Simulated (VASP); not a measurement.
# H₂: convergence, self-consistent run

H₂, molecule in box, 2 atoms in the cell. RevPBE; PAW potentials H (PBE set). VASP 6.6.1. The cell is changed on purpose: last atom moved by 0.08 Å along z.

Wanted: energy within 0.5 meV/atom; forces within 0.003 eV/Å.

What the run is for: forces; Accuracy asked: tight.

POSCAR:
```
H
1.0
   10.0000000000      0.0000000000      0.0000000000
    0.0000000000     10.0000000000      0.0000000000
    0.0000000000      0.0000000000     10.0000000000
H
2
Direct
    0.5332300000      0.4921800000      0.5199500000
    0.4693700000      0.5120200000      0.4948500000
```

The series start from Plane-wave cutoff (eV): 320; Precision mode (PREC): Accurate; Electronic threshold (eV): 1e-6; Bands in all (NBANDS): 11; Aspherical gradient terms in the spheres (LASPH): yes; Projection operators (LREAL): Auto, ROPT -0.00025; Electronic algorithm: ALGO=Normal; Support grid and gradient cutoff: ADDGRID=False GGA_COMPAT=False; Delay and inner steps: defaults; Density mixing: defaults. Each series keeps the choices made before it, and each single choice may use up half of a tolerance.

## Plane-wave cutoff (eV)

| Plane-wave cutoff (eV) | Energy less reference (meV/atom) | Forces, largest deviation (eV/Å) | SCF iterations | Time (s) |
|---|---|---|---|---|
| 250 | 37.13 | 0.0227 | 18 | 16 |
| 290 | 29.78 | 0.0113 | 18 | 20 |
| 320 | 18.94 | 0.0022 | 18 | 17 |
| 380 | 9.28 | 0.0126 | 18 | 30 |
| 450 | 2.81 | 0.0091 | 18 | 37 |
| 560 (reference) | 0.00 | 0.0000 | 18 | 58 |

Chosen: 560; the next looser run is off by more than half of the tolerance, so convergence isn't shown beyond this value.

## Precision mode (PREC)

| Precision mode (PREC) | Energy less reference (meV/atom) | Forces, largest deviation (eV/Å) | SCF iterations | Time (s) |
|---|---|---|---|---|
| Low | 0.11 | 0.0012 | 18 | 7.8 |
| Normal | 0.00 | 0.0003 | 18 | 26 |
| Accurate (reference) | 0.00 | 0.0000 | 18 | 58 |

Chosen: Low, the loosest value from which every tighter one stays within half of the tolerance.

## Electronic threshold (eV)

| Electronic threshold (eV) | Energy less reference (meV/atom) | Forces, largest deviation (eV/Å) | SCF iterations | Time (s) |
|---|---|---|---|---|
| 0.001 | 1.45 | 0.0021 | 11 | 5.0 |
| 0.0001 | 0.00 | 0.0002 | 15 | 6.5 |
| 1e-5 | 0.00 | 0.0002 | 16 | 7.2 |
| 1e-6 | 0.00 | 0.0000 | 18 | 7.8 |
| 1e-7 | 0.00 | 0.0000 | 20 | 8.3 |
| 1e-8 (reference) | 0.00 | 0.0000 | 22 | 11 |

Chosen: 0.0001.

## Bands in all (NBANDS)

| Bands in all (NBANDS) | Energy less reference (meV/atom) | Forces, largest deviation (eV/Å) | SCF iterations | Time (s) |
|---|---|---|---|---|
| 2 | 0.00 | 0.0006 | 15 | 3.4 |
| 3 | 0.00 | 0.0006 | 15 | 3.7 |
| 5 | 0.00 | 0.0006 | 15 | 4.9 |
| 7 | 0.00 | 0.0003 | 15 | 5.7 |
| 11 | 0.00 | 0.0004 | 15 | 6.5 |
| 21 (reference) | 0.00 | 0.0000 | 15 | 12 |

Chosen: 2.

## Aspherical gradient terms in the spheres (LASPH)

| Aspherical gradient terms in the spheres (LASPH) | Energy less reference (meV/atom) | Forces, largest deviation (eV/Å) | SCF iterations | Time (s) |
|---|---|---|---|---|
| yes | 0.00 | 0.0000 | 15 | 3.4 |
| no | 0.48 | 0.0107 | 15 | 2.4 |

Chosen: yes; no other choice that stays within half of the tolerance saves 30 % of the time.

## Projection operators (LREAL)

| Projection operators (LREAL) | Energy less reference (meV/atom) | Forces, largest deviation (eV/Å) | SCF iterations | Time (s) |
|---|---|---|---|---|
| Auto, ROPT -0.005 | 0.01 | 0.0025 | 15 | 3.2 |
| Auto, ROPT -0.002 | 0.06 | 0.0064 | 15 | 3.1 |
| Auto, ROPT -0.001 | 0.03 | 0.0016 | 15 | 2.9 |
| Auto, ROPT -0.0005 | 0.01 | 0.0005 | 15 | 3.0 |
| Auto, ROPT -0.00025 | 0.03 | 0.0001 | 15 | 3.4 |
| Auto, ROPT -0.0001 | 0.00 | 0.0004 | 15 | 2.8 |
| False (reference) | 0.00 | 0.0000 | 15 | 2.8 |

Chosen: Auto, ROPT -0.0005.

## Electronic algorithm

| Electronic algorithm | Energy less reference (meV/atom) | Forces, largest deviation (eV/Å) | SCF iterations | Time (s) |
|---|---|---|---|---|
| ALGO=Normal | 0.00 | 0.0000 | 15 | 3.0 |
| ALGO=Fast | 0.02 | 0.0046 | 15 | 3.4 |
| ALGO=VeryFast | 0.01 | 0.0018 | 22 | 3.5 |
| ALGO=All ISEARCH=1 | 0.01 | 0.0080 | 12 | 3.1 |
| ALGO=All ISEARCH=0 | 0.01 | 0.0080 | 12 | 3.1 |
| ALGO=Damped TIME=0.4 | 0.03 | 0.0165 | 14 | 2.4 |
| ALGO=Damped TIME=0.1 | 0.04 | 0.0010 | 23 | 3.7 |

Chosen: ALGO=Normal.

All of these runs have EDIFF = 0.0001, as chosen above.

## Support grid and gradient cutoff

| Support grid and gradient cutoff | Energy less reference (meV/atom) | Forces, largest deviation (eV/Å) | SCF iterations | Time (s) |
|---|---|---|---|---|
| ADDGRID=False GGA_COMPAT=False | 0.00 | 0.0000 | 15 | 3.0 |
| ADDGRID=True GGA_COMPAT=False | -0.04 | 0.0015 | 15 | 5.0 |
| ADDGRID=False GGA_COMPAT=True | -0.02 | 0.0006 | 15 | 3.3 |

Chosen: ADDGRID=False GGA_COMPAT=False.

## Delay and inner steps

| Delay and inner steps | Energy less reference (meV/atom) | Forces, largest deviation (eV/Å) | SCF iterations | Time (s) |
|---|---|---|---|---|
| defaults | 0.00 | 0.0000 | 15 | 3.0 |
| NELMDL=-2 | 0.01 | 0.0003 | 12 | 2.9 |
| NELMDL=-8 | 0.00 | 0.0000 | 18 | 3.4 |
| NELMDL=-12 | 0.00 | 0.0000 | 22 | 3.3 |
| NRMM=2 | 0.00 | 0.0000 | 15 | 3.1 |
| NRMM=6 | 0.00 | 0.0000 | 15 | 4.0 |
| WEIMIN=0.001 | 0.00 | 0.0000 | 15 | 3.4 |

Chosen: defaults.

## Density mixing

| Density mixing | Energy less reference (meV/atom) | Forces, largest deviation (eV/Å) | SCF iterations | Time (s) |
|---|---|---|---|---|
| defaults | 0.00 | 0.0000 | 15 | 3.0 |
| AMIN=0.01 | 0.00 | 0.0000 | 15 | 4.0 |
| AMIX=0.2 AMIN=0.01 | 0.23 | 0.0037 | 14 | 2.9 |
| BMIX=3.0 AMIN=0.01 | 1.08 | 0.0130 | 20 | 5.3 |
| AMIX=0.1 BMIX=0.0001 | 0.00 | 0.0053 | 11 | 2.5 |
| MAXMIX=-10 | 0.00 | 0.0000 | 15 | 3.1 |
| MIXPRE=2 | 0.02 | 0.0007 | 14 | 3.0 |

Chosen: defaults.

All of these runs have EDIFF = 0.0001, as chosen above.

## All choices together

| Input | Energy less reference (meV/atom) | Forces, largest deviation (eV/Å) | Time (s) |
|---|---|---|---|
| the program's defaults (naive) | 41.20 | 0.0120 | 4.2 |
| chosen settings | 0.13 | 0.0016 | 3.0 |
| reference settings throughout | 0.00 | 0.0000 | 60 |

The chosen settings stay within the tolerance of the reference run, but the reference itself isn't shown to be converged in: Plane-wave cutoff (eV).

Values of the reference run: Forces: 1.145, -0.3558, 0.4502, -1.145, 0.3558, -0.4502 eV/Å.

## The input

INCAR:
```
SYSTEM = H
  GGA = RE
  ISMEAR = 0
  SIGMA = 0.03
  LWAVE = .FALSE.
  LCHARG = .FALSE.
  ISIF = 0
  PREC = Low
  LASPH = .TRUE.
  LREAL = Auto
  ALGO = Normal
  EDIFF = 1E-4
  NELM = 120
  GGA_COMPAT = .FALSE.
  ENCUT = 560
  EFERMI = MIDGAP
  NBANDS = 2
  ROPT = -0.0005
  ADDGRID = .FALSE.
```

KPOINTS:
```
k-points
0
Gamma
  1 1 1
```

Commands:
```
cat potpaw_PBE.64/H/POTCAR > POTCAR
mpirun -np 1 vasp_gam > vasp.out
```

The chosen input took VASP 6.6.1 3.0 s on 1 core (AMD EPYC 7R13 (Zen 3)), a shared host.

## An input that fails: damping step far too long

The electronic loop stops at its limit of 82 steps.

Changes against the starting input:
```
- ALGO = Normal
- NELM = 120
+ ALGO = Damped
+ NELM = 82
+ TIME = 4.0
```
